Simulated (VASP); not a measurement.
# GeSiH₃ClO: constrained RPA: how the levels kept from screening move one pair's Coulomb integrals

GeSiH₃ClO, molecule in box, 7 atoms in the cell. PBE, constrained RPA for the effective Coulomb interaction; PAW potentials Cl_GW, Si_GW, O_GW, Ge_d_GW, H_GW (PBE set).

Room added around the molecule (Å): 8; Target states: HOMO and LUMO; Empty bands asked for: 419; Cutoff of the response function (eV): 80.

## Input

INCAR.step1:
```
SYSTEM = SiGeH3ClO
ENCUT = 420 ; PREC = Accurate
ISMEAR = -1 ; SIGMA = 0.02
LASPH = .TRUE. ; EDIFF = 1E-7
GGA = PE ; ALGO = Normal
NELM = 150 ; LWAVE = .TRUE.
LCHARG = .FALSE.
```

INCAR.step2, as INCAR.step1 but for:
```
- NELM = 150
+ NELM = 40
+ NELMIN = 12
+ NBANDS = 436
+ LOPTICS = .TRUE.
```

INCAR.step3:
```
SYSTEM = SiGeH3ClO
ENCUT = 420 ; PREC = Accurate
ISMEAR = -1 ; SIGMA = 0.02
LASPH = .TRUE. ; GGA = PE
ALGO = CRPA ; NBANDS = 436
ENCUTGW = 80 ; PRECFOCK = Fast
LOCALIZED_BASIS = BLOCH ; LWAVE = .FALSE.
LCHARG = .FALSE. ; NTARGET_STATES = 17 18
```

INCAR.step4, as INCAR.step3 but for:
```
+ NCRPA_BANDS = 17 18
```

INCAR.step5 to INCAR.step6 change the same tag again: NCRPA_BANDS = 16 17 18 19, 15 16 17 18 19 20.

KPOINTS:
```
k-points
0
Gamma
  1 1 1
```

POSCAR:
```
SiGeH3ClO
1.0
   10.9200000000      0.0000000000      0.0000000000
    0.0000000000     12.7600000000      0.0000000000
    0.0000000000      0.0000000000     10.0000000000
Cl Si O Ge H
1 1 1 1 3
Direct
    0.5940430400      0.3133659900      0.5812650000
    0.4826877300      0.4270493700      0.5055150000
    0.5439606200      0.5094474900      0.3999550000
    0.5114514700      0.5987656800      0.5483850000
    0.3665064100      0.3758189700      0.4672549900
    0.4249130100      0.6866340100      0.5028750000
    0.6334935900      0.6424725700      0.6000450000
```

Commands (each step's output is kept before the next begins):
```
cat potpaw_PBE.64/Cl_GW/POTCAR potpaw_PBE.64/Si_GW/POTCAR potpaw_PBE.64/O_GW/POTCAR potpaw_PBE.64/Ge_d_GW/POTCAR potpaw_PBE.64/H_GW/POTCAR > POTCAR
cp INCAR.step1 INCAR
mpirun -np 4 vasp_std > vasp.out
cp INCAR.step2 INCAR
mpirun -np 4 vasp_std > vasp.out
cp INCAR.step3 INCAR
mpirun -np 4 vasp_std > vasp.out
rm WFULL*.tmp
cp INCAR.step4 INCAR
mpirun -np 4 vasp_std > vasp.out
rm WFULL*.tmp
cp INCAR.step5 INCAR
mpirun -np 4 vasp_std > vasp.out
rm WFULL*.tmp
cp INCAR.step6 INCAR
mpirun -np 4 vasp_std > vasp.out
```

## Result

- Smallest screened Coulomb mean in the table (eV): 6.05
- Largest (eV): 6.12

The same integrals with different levels kept from screening:

| Transitions left out of the screening | Number of target states | Screened Coulomb mean (eV) | Screened exchange between states (eV) | Bare exchange between states (eV) |
|---|---|---|---|---|
| nothing | 2 | 6.05 | 0.43 | 1.20 |
| HOMO and LUMO (bands 17 to 18) | 2 | 6.08 | 0.70 | 1.20 |
| HOMO-1 to LUMO+1 (bands 16 to 19) | 2 | 6.09 | 0.70 | 1.20 |
| HOMO-2 to LUMO+2 (bands 15 to 20) | 2 | 6.12 | 0.71 | 1.20 |

Target levels:

| Band | Energy (eV) | Occupation |
|---|---|---|
| 17 | -5.67 | 1.00 |
| 18 | -1.76 | 0.00 |

VASP 6.6.1 took 329 s on 4 cores (Intel Xeon Platinum 8259CL @ 2.50GHz (Skylake/Cascade Lake)), a shared host.
